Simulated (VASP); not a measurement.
Level of theory: optB88-vdW, VASP's PBE PAW potentials (set 64) (plane waves; VASP).

Input for VASP

**INCAR**
```
# general
SYSTEM   = ZrN
PREC     = Accurate
ENCUT    = 520
LREAL    = .False.
LASPH    = .True.

# electronic loop
EDIFF    = 1E-7
NELM     = 100
ALGO     = Normal
LMAXMIX  = 4

# smearing
ISMEAR   = -5

# functional
GGA      = BO
LUSE_VDW = .True.
AGGAC    = 0.0
PARAM1   = 0.1833333333
PARAM2   = 0.22

# ions
ISIF     = 2

# output
LWAVE    = .False.
LCHARG   = .True.
LORBIT   = 11
NEDOS    = 601
```

**KPOINTS**
```
Automatic mesh
0
Gamma
15 15 15
0 0 0
```

**POSCAR**
```
ZrN
1.0
  0.0000000000   2.2982400178   2.2982400178
  2.2982400178   0.0000000000   2.2982400178
  2.2982400178   2.2982400178   0.0000000000
Zr N
1 1
Direct
  0.0000000000   0.0000000000   0.0000000000
  0.5000000000   0.5000000000   0.5000000000
```

POTCAR, in this order: Zr_sv N (PBE.64 set). Program: vasp_std.

**Question.** What will the output report for the number of irreducible k-points (NKPTS), largest plane-wave count, number of space-group operations, FFT grid (NGX, NGY, NGZ)?

**Answer.** 
```json
{
 "number of irreducible k-points (NKPTS)": "120",
 "largest_plane_wave_count": "666",
 "number_of_space_group_operations": "48",
 "FFT grid (NGX, NGY, NGZ)": "24 × 24 × 24"
}
```

The compound is ZrN in the rock salt structure. It was relaxed first. The electron count is odd and the run is not spin-polarised, which forces a metal.
